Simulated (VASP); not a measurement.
**Lattice vibrations of ZnAu**

Wanted: whether ZnAu is dynamically stable, and its vibrational spectrum. The start is a cell from a database of measured crystal structures.

Calculated with VASP 6.6.1; PBEsol; plane waves and PAW (Au, Zn).

## (1) The starting structure

Symmetry: Pm-3m, No. 221, cubic system. Conventional cell: a = 3.147 Å, b = 3.147 Å, c = 3.147 Å, α = 90.00°, β = 90.00°, γ = 90.00°. Nearest to Au lie 8 Zn at 2.73 Å. Zn has 8 Au at 2.73 Å nearest. Farther neighbours are not listed.

## (2) Relax the host

First cell and atoms are relaxed at a raised cutoff, so that later runs start from this functional's own cell.

File INCAR:

```
SYSTEM = ZnAu
PREC = Accurate
ENCUT = 360
EDIFF = 1E-06
NELM = 120
ISMEAR = 1
SIGMA = 0.15
LREAL = .FALSE.
ALGO = Normal
GGA = PS
NBANDS = 17
LASPH = .TRUE.
LORBIT = 11
LWAVE = .FALSE.
LCHARG = .FALSE.
KPAR = 4
IBRION = 2
NSW = 40
ISIF = 3
EDIFFG = -0.02
POTIM = 0.4
```

File POSCAR:

```
ZnAu
1.0
    3.1470000000      0.0000000000      0.0000000000
    0.0000000000      3.1470000000      0.0000000000
    0.0000000000      0.0000000000      3.1470000000
Au Zn
1 1
Direct
    0.0000000000      0.0000000000      0.0000000000
    0.5000000000      0.5000000000      0.5000000000
```

File KPOINTS:

```
Automatic mesh
0
Gamma
10 10 10
0 0 0
```

The projector-augmented-wave data sets are Au and Zn (PBE family, release 64).

The run is started by

```
$ mpirun -np 4 vasp_std
```

Log:

```text
[banner, memory and clock lines left out]
running    4 mpi-ranks, on    1 nodes
 distrk:  each k-point on    1 cores,    4 groups
 distr:  one band on    1 cores,    1 groups

 POSCAR found type information on POSCAR AuZn
 POSCAR found :  2 types and       2 ions
|                                                                             |
|               ----> ADVICE to this user running VASP <----                  |
|                                                                             |
|     You enforced a specific xc type in the INCAR file but a different       |
|     [... a line on the potential file left out ...]
|     I HOPE YOU KNOW WHAT YOU ARE DOING!                                     |
|                                                                             |

 LDA part: xc-table for (Slater+PW92), standard interpolation
 POSCAR, INCAR and KPOINTS ok, starting setup
 FFT: planning ... GRIDC
 FFT: planning ... GRID_SOFT
 FFT: planning ... GRID
 WAVECAR not read
 entering main loop
       N       E                     dE             d eps       ncg     rms          rms(c)
DAV:   1     0.102223826158E+03    0.10222E+03   -0.94034E+03  1960   0.136E+03
DAV:   2    -0.307350377170E+01   -0.10530E+03   -0.10123E+03  1995   0.266E+02
DAV:   3    -0.649671276033E+01   -0.34232E+01   -0.34068E+01  2070   0.567E+01
DAV:   4    -0.652323145160E+01   -0.26519E-01   -0.26514E-01  2251   0.436E+00
DAV:   5    -0.652351993731E+01   -0.28849E-03   -0.28848E-03  2072   0.473E-01    0.872E+00
DAV:   6    -0.598972717973E+01    0.53379E+00   -0.16359E+00  2035   0.149E+01    0.534E+00
DAV:   7    -0.596018358802E+01    0.29544E-01   -0.35423E-02  2649   0.372E+00    0.287E+00
DAV:   8    -0.594978665948E+01    0.10397E-01   -0.88036E-03  2045   0.993E-01    0.132E-01
DAV:   9    -0.594979513275E+01   -0.84733E-05   -0.38081E-04  2391   0.287E-01    0.656E-02
DAV:  10    -0.594980058082E+01   -0.54481E-05   -0.35716E-05  2386   0.728E-02    0.197E-02
DAV:  11    -0.594980048317E+01    0.97652E-07   -0.45398E-06  1956   0.371E-02
   1 F= -.59498005E+01 E0= -.59498048E+01  d E =-.594980E+01
 curvature:   0.00 expect dE= 0.000E+00 dE for cont linesearch  0.000E+00
 trial: gam= 0.00000 g(F)=  0.000E+00 g(S)=  0.205E-01 ort = 0.000E+00 (trialstep = 0.100E+01)
 search vector abs. value=  0.205E-01
 bond charge predicted
       N       E                     dE             d eps       ncg     rms          rms(c)
DAV:   1    -0.631789590653E+01   -0.36810E+00   -0.46462E+00  2027   0.370E+01    0.400E+00
DAV:   2    -0.597993950458E+01    0.33796E+00   -0.97974E-01  2158   0.248E+01    0.129E+00
DAV:   3    -0.596073281024E+01    0.19207E-01   -0.47636E-02  1930   0.292E+00    0.848E-01
DAV:   4    -0.595605132029E+01    0.46815E-02   -0.19144E-03  2810   0.165E+00    0.472E-01
DAV:   5    -0.595355582552E+01    0.24955E-02   -0.14883E-03  2428   0.860E-01    0.359E-02
DAV:   6    -0.595356633596E+01   -0.10510E-04   -0.26881E-04  2039   0.222E-01    0.147E-02
DAV:   7    -0.595356755644E+01   -0.12205E-05   -0.42083E-06  2099   0.654E-02    0.457E-03
DAV:   8    -0.595356743883E+01    0.11761E-06   -0.12940E-06  1064   0.145E-02
   2 F= -.59535674E+01 E0= -.59535294E+01  d E =-.376696E-02
 trial-energy change:   -0.003767  1 .order   -0.003566   -0.020483    0.013350
 step:   0.6138(harm=  0.6054)  dis= 0.00000  next Energy=    -5.956134 (dE=-0.633E-02)
 bond charge predicted
       N       E                     dE             d eps       ncg     rms          rms(c)
DAV:   1    -0.600920531204E+01   -0.55638E-01   -0.69843E-01  1991   0.150E+01    0.152E+00
DAV:   2    -0.596031963719E+01    0.48886E-01   -0.13606E-01  2181   0.800E+00    0.558E-01
DAV:   3    -0.595718053096E+01    0.31391E-02   -0.53409E-03  1940   0.716E-01    0.358E-01
DAV:   4    -0.595623527954E+01    0.94525E-03   -0.48057E-04  2738   0.665E-01    0.109E-01
DAV:   5    -0.595609911011E+01    0.13617E-03   -0.16455E-04  2025   0.135E-01    0.103E-02
DAV:   6    -0.595610015307E+01   -0.10430E-05   -0.99618E-06  2006   0.375E-02    0.544E-03
DAV:   7    -0.595610067354E+01   -0.52047E-06   -0.51296E-07  1016   0.364E-02
   3 F= -.59561007E+01 E0= -.59560814E+01  d E =-.630019E-02
 curvature:  -0.30 expect dE=-0.656E-05 dE for cont linesearch -0.656E-05
 trial: gam=-0.03147 g(F)=  0.153E-64 g(S)=  0.217E-04 ort = 0.666E-03 (trialstep = 0.923E+00)
 search vector abs. value=  0.230E-07
 reached required accuracy - stopping structural energy minimisation
```

It took 5 s on 4 MPI ranks of Intel Xeon 6975P-C (Granite Rapids), shared host; peak memory 0.56 GiB; 18 s of CPU time.

The logs omit lines about the potential files and the build; timing stands in the text.

Parts of OUTCAR (step 2):

```text
ion  position               nearest neighbor table
   1  0.000  0.000  0.000-   2 2.73   2 2.73   2 2.73   2 2.73   2 2.73   2 2.73   2 2.73   2 2.73

  LATTYP: Found a simple cubic cell.
 ALAT       =     3.1470000000

 Subroutine GETGRP returns: Found 48 space group operations
 (whereof 48 operations were pure point group operations)

The static configuration has the point symmetry O_h .

 Found     56 irreducible k-points:

   k-points           NKPTS =     56   k-points in BZ     NKDIM =     56   number of bands    NBANDS=     17

   dimension x,y,z NGX =    20 NGY =   20 NGZ =   20
   dimension x,y,z NGXF=    40 NGYF=   40 NGZF=   40

   ENCUT  =  360.0 eV  26.46 Ry    5.14 a.u.   4.87  4.87  4.87*2*pi/ulx,y,z

   NELECT =      23.0000    total number of electrons

 k-points in reciprocal lattice and weights: Automatic mesh
   0.00000000  0.00000000  0.00000000       0.001
   0.10000000  0.00000000  0.00000000       0.006
   0.20000000  0.00000000  0.00000000       0.006
   0.30000000  0.00000000  0.00000000       0.006
   0.40000000  0.00000000  0.00000000       0.006
   0.50000000  0.00000000  0.00000000       0.003
   0.10000000  0.10000000  0.00000000       0.012
   0.20000000  0.10000000  0.00000000       0.024
   0.30000000  0.10000000  0.00000000       0.024
[...]
0.50000000  0.50000000  0.40000000       0.006
   0.50000000  0.50000000  0.50000000       0.001

 average (electrostatic) potential at core
       1 -66.9781       2 -32.4276

 E-fermi :   7.2004

 k-point     1 :       0.0000    0.0000    0.0000
  band No.  band energies     occupation
    ...
      7       1.6853      2.00000
      8       1.6853      2.00000
      9       3.4118      2.00000
     10       3.4118      2.00000
     11       3.4118      2.00000
     12      12.1596      0.00000
     13      12.1596      0.00000
     14      12.1596      0.00000
     15      16.2641      0.00000
     16      19.4552      0.00000
    ...

 k-point     2 :       0.1000    0.0000    0.0000
  band No.  band energies     occupation
    ...
      7       1.6527      2.00000
      8       1.7327      2.00000
      9       3.2717      2.00000
     10       3.2717      2.00000
     11       3.3957      2.00000
     12      10.8863      0.00000
     13      12.5022      0.00000
     14      12.5022      0.00000
     15      16.9857      0.00000
     16      19.2546      0.00000
    ...

 k-point     3 :       0.2000    0.0000    0.0000
  band No.  band energies     occupation
    ...
      7       1.5612      2.00000
      8       1.8546      2.00000
      9       2.9323      2.00000
     10       2.9323      2.00000
     11       3.3531      2.00000
     12       8.7216     -0.00000
     13      13.4498      0.00000
     14      13.4498      0.00000
     15      17.5575      0.00000
     16      18.7594      0.00000
    ...

  Total       -0.0193473     -0.0193473     -0.0193473     -0.0000000      0.0000000     -0.0000000
  in kB       -1.0159074     -1.0159074     -1.0159074     -0.0000000      0.0000000     -0.0000000
  external PRESSURE =      -1.0159074 kB  Pullay stress =       0.0000000 kB

  energy-cutoff  :      360.00
  volume of cell :       30.51
      direct lattice vectors                 reciprocal lattice vectors
     3.124826381  0.000000000  0.000000000     0.320017780  0.000000000  0.000000000
    -0.000000000  3.124826381  0.000000000    -0.000000000  0.320017780  0.000000000
    -0.000000000 -0.000000000  3.124826381    -0.000000000 -0.000000000  0.320017780

 POSITION                                       TOTAL-FORCE (eV/Angst)
 -----------------------------------------------------------------------------------
      0.00000      0.00000      0.00000         0.000000     -0.000000      0.000000
      1.56241      1.56241      1.56241        -0.000000      0.000000      0.000000
 -----------------------------------------------------------------------------------
    total drift:                               -0.000000      0.000000     -0.000000

  FREE ENERGIE OF THE ION-ELECTRON SYSTEM (eV)
  ---------------------------------------------------
  free  energy   TOTEN  =        -5.9561006735 eV

  energy  without entropy=       -5.9560428407  energy(sigma->0) =       -5.95608140

 reached required accuracy - stopping structural energy minimisation

 total charge
# of ion       s       p       d       tot
------------------------------------------
    1        0.625   0.411   8.698   9.735
    2        0.528   0.469   9.769  10.766
--------------------------------------------------
tot          1.153   0.881  18.467  20.501

[... 3 further parts left out ...]
```

This run has no spin polarisation. Its electron count is odd, so without a moment it is a metal by construction. The PAW data sets were made with PBE, which is usual practice but a small mismatch for other functionals. The run keeps the 48 symmetry operations of its start, so it cannot find a distortion of lower symmetry.

Step by step:

| step | energy less that of the first step (eV) | largest force (eV/Å) | pressure (GPa) | volume (Å³) |
| --- | --- | --- | --- | --- |
| 1 | 0.0000 | 0.0000 | -3.06 | 31.17 |
| 2 | -0.0038 | 0.0000 | 2.06 | 30.11 |
| 3 | -0.0063 | 0.0000 | -0.10 | 30.51 |

```csv
"conventional cell, symmetrised",before,after,change
a (Å),3.147,3.125,-0.7 %
b (Å),3.147,3.125,-0.7 %
c (Å),3.147,3.125,-0.7 %
volume (Å³/atom),15.58,15.26,-2.1 %
```

The relaxed structure:

```
Au Zn
1.0
     3.12483    0.00000    0.00000
     0.00000    3.12483    0.00000
     0.00000    0.00000    3.12483
Au Zn
1 1
Direct
  0.00000 0.00000 0.00000
  0.50000 0.50000 0.50000
```

Numbers from this step:

- electronic cycles: 26
- electrons: 23
- free energy (TOTEN): -5.956 eV
- Fermi energy: 7.200 eV
- pressure: -0.1016 GPa
- labelled metallic, from the levels on this mesh: yes

The run ended after 3 ionic steps, 0.006 eV below its first step, once forces and stress met EDIFFG = -0.02.

## (3) Tight relaxation

Force constants are second derivatives, so residual forces and stress must first be far smaller than in an ordinary relaxation. Smearing, mesh and cutoff differ from the relaxation before, which can move the cell too.

File INCAR:

```
SYSTEM = ZnAu
PREC = Accurate
ENCUT = 350
EDIFF = 1E-08
NELM = 120
ISMEAR = 1
SIGMA = 0.2
LREAL = .FALSE.
ALGO = Fast
GGA = PS
NBANDS = 17
LASPH = .TRUE.
LORBIT = 11
LWAVE = .FALSE.
LCHARG = .FALSE.
KPAR = 4
IBRION = 1
NSW = 30
ISIF = 3
EDIFFG = -0.002
POTIM = 0.4
```

File POSCAR:

```
ZnAu
1.0
    3.1248263812      0.0000000000      0.0000000000
    0.0000000000      3.1248263812      0.0000000000
    0.0000000000      0.0000000000      3.1248263812
Au Zn
1 1
Direct
    0.0000000000      0.0000000000      0.0000000000
    0.5000000000      0.5000000000      0.5000000000
```

File KPOINTS:

```
Automatic mesh
0
Gamma
11 11 11
0 0 0
```

The run is started by

```
$ mpirun -np 4 vasp_std
```

Log:

```text
[banner, memory and clock lines left out]
running    4 mpi-ranks, on    1 nodes
 distrk:  each k-point on    1 cores,    4 groups
 distr:  one band on    1 cores,    1 groups

 POSCAR found type information on POSCAR AuZn
 POSCAR found :  2 types and       2 ions
 [... a notice as in an earlier step ...]

 LDA part: xc-table for (Slater+PW92), standard interpolation
 POSCAR, INCAR and KPOINTS ok, starting setup
 FFT: planning ... GRIDC
 FFT: planning ... GRID_SOFT
 FFT: planning ... GRID
 WAVECAR not read
 entering main loop
       N       E                     dE             d eps       ncg     rms          rms(c)
DAV:   1     0.983451825857E+02    0.98345E+02   -0.89998E+03  2016   0.132E+03
DAV:   2    -0.324023194978E+01   -0.10159E+03   -0.97915E+02  1983   0.260E+02
DAV:   3    -0.650651568284E+01   -0.32663E+01   -0.32512E+01  2214   0.555E+01
DAV:   4    -0.652947811559E+01   -0.22962E-01   -0.22959E-01  2148   0.398E+00
DAV:   5    -0.652973186372E+01   -0.25375E-03   -0.25375E-03  2133   0.442E-01    0.927E+00
RMM:   6    -0.599183493675E+01    0.53790E+00   -0.12068E+00  1904   0.102E+01    0.571E+00
RMM:   7    -0.596202027949E+01    0.29815E-01   -0.60289E-02  1904   0.217E+00    0.294E+00
RMM:   8    -0.595259727095E+01    0.94230E-02   -0.89090E-03  1904   0.802E-01    0.161E-01
RMM:   9    -0.595210568123E+01    0.49159E-03   -0.20760E-03  1910   0.487E-01    0.857E-02
RMM:  10    -0.595214459145E+01   -0.38910E-04   -0.54907E-04  1912   0.186E-01    0.803E-02
RMM:  11    -0.595211417816E+01    0.30413E-04   -0.15197E-04  1904   0.107E-01    0.206E-02
RMM:  12    -0.595211709822E+01   -0.29201E-05   -0.31629E-05  1919   0.508E-02    0.177E-02
RMM:  13    -0.595211505895E+01    0.20393E-05   -0.97977E-06  1920   0.280E-02    0.413E-03
RMM:  14    -0.595211513041E+01   -0.71455E-07   -0.25511E-06  1916   0.114E-02    0.209E-03
RMM:  15    -0.595211505301E+01    0.77400E-07   -0.30682E-07  1871   0.469E-03    0.128E-03
RMM:  16    -0.595211511857E+01   -0.65565E-07   -0.92505E-08  1606   0.211E-03    0.659E-04
RMM:  17    -0.595211510264E+01    0.15928E-07   -0.15085E-08  1266   0.105E-03    0.148E-04
RMM:  18    -0.595211510164E+01    0.10027E-08   -0.58381E-09  1126   0.717E-04
   1 F= -.59521151E+01 E0= -.59516309E+01  d E =-.595212E+01
 BRION: g(F)=  0.000E+00 g(S)=  0.699E-06
 reached required accuracy - stopping structural energy minimisation
```

It took 3.2 s on 4 MPI ranks; peak memory 0.51 GiB; 11 s of CPU time.

Parts of OUTCAR (step 3):

```text
  LATTYP: Found a simple cubic cell.
 ALAT       =     3.1248263812

The static configuration has the point symmetry O_h .

 Found     56 irreducible k-points:

   ENCUT  =  350.0 eV  25.72 Ry    5.07 a.u.   4.77  4.77  4.77*2*pi/ulx,y,z

   NELECT =      23.0000    total number of electrons

 E-fermi :   7.0776

 k-point     1 :       0.0000    0.0000    0.0000
  band No.  band energies     occupation
    ...
      7       1.6902      2.00000
      8       1.6902      2.00000
      9       3.4181      2.00000
     10       3.4181      2.00000
     11       3.4181      2.00000
     12      12.1590      0.00000
     13      12.1590      0.00000
     14      12.1590      0.00000
     15      16.2640      0.00000
     16      19.4565      0.00000
    ...

 k-point     2 :       0.0909    0.0000    0.0000
  band No.  band energies     occupation
    ...
      7       1.6633      2.00000
      8       1.7298      2.00000
      9       3.3013      2.00000
     10       3.3013      2.00000
     11       3.4049      2.00000
     12      11.0678     -0.00000
     13      12.4434      0.00000
     14      12.4434      0.00000
     15      16.9052      0.00000
     16      19.2893      0.00000
    ...

  Total       -0.0034746     -0.0034746     -0.0034746      0.0000000     -0.0000000      0.0000000
  in kB       -0.1824456     -0.1824456     -0.1824456      0.0000000     -0.0000000      0.0000000
  external PRESSURE =      -0.1824456 kB  Pullay stress =       0.0000000 kB

  energy-cutoff  :      350.00
  volume of cell :       30.51
      direct lattice vectors                 reciprocal lattice vectors
     3.124826381  0.000000000  0.000000000     0.320017780  0.000000000  0.000000000
     0.000000000  3.124826381  0.000000000     0.000000000  0.320017780  0.000000000
     0.000000000  0.000000000  3.124826381     0.000000000  0.000000000  0.320017780

 POSITION                                       TOTAL-FORCE (eV/Angst)
 -----------------------------------------------------------------------------------
      0.00000      0.00000      0.00000         0.000000      0.000000      0.000000
      1.56241      1.56241      1.56241         0.000000      0.000000      0.000000
 -----------------------------------------------------------------------------------
    total drift:                               -0.000000      0.000000     -0.000000

  FREE ENERGIE OF THE ION-ELECTRON SYSTEM (eV)
  ---------------------------------------------------
  free  energy   TOTEN  =        -5.9521151016 eV

  energy  without entropy=       -5.9506626359  energy(sigma->0) =       -5.95163095

 total charge
# of ion       s       p       d       tot
------------------------------------------
    1        0.622   0.412   8.701   9.735
    2        0.527   0.470   9.768  10.765
--------------------------------------------------
tot          1.149   0.882  18.469  20.500

[... 4 parts as in an earlier step ...]

[... 7 further parts left out ...]
```

CONTCAR:

```
ZnAu
   1.00000000000000
     3.1248263812000001    0.0000000000000000    0.0000000000000000
     0.0000000000000000    3.1248263812000001    0.0000000000000000
     0.0000000000000000    0.0000000000000000    3.1248263812000001
  Au              Zn
     1     1
Direct
     0.0000000000000000    0.0000000000000000    0.0000000000000000
     0.5000000000000000    0.5000000000000000    0.5000000000000000
```

Little changed from the start: no atom moved by 0.005 Å and no cell edge by 0.1 %.

Numbers from this step:

* electronic cycles: 18
* free energy (TOTEN): -5.952 eV
* energy at zero smearing: -5.952 eV
* Fermi energy: 7.078 eV
* pressure: -0.01824 GPa

The start already met the threshold, so nothing moved.

(Part 1 of 3 ends here.)

[Lines on the potential files, build, host, timing and source positions are cut from VASP's logs without a mark.]

[Logs are printed without paths, hosts, clocks, repeated set-up lines and the standing remarks that a program may print on its own settings, such as how far it seeks lower states.]

[Hosts, paths, dates, database ids (printed as entryN), source tags and the programs' standing remarks are cut or masked in the printed files.]

[Runs that stopped without an error message from VASP are left out.]
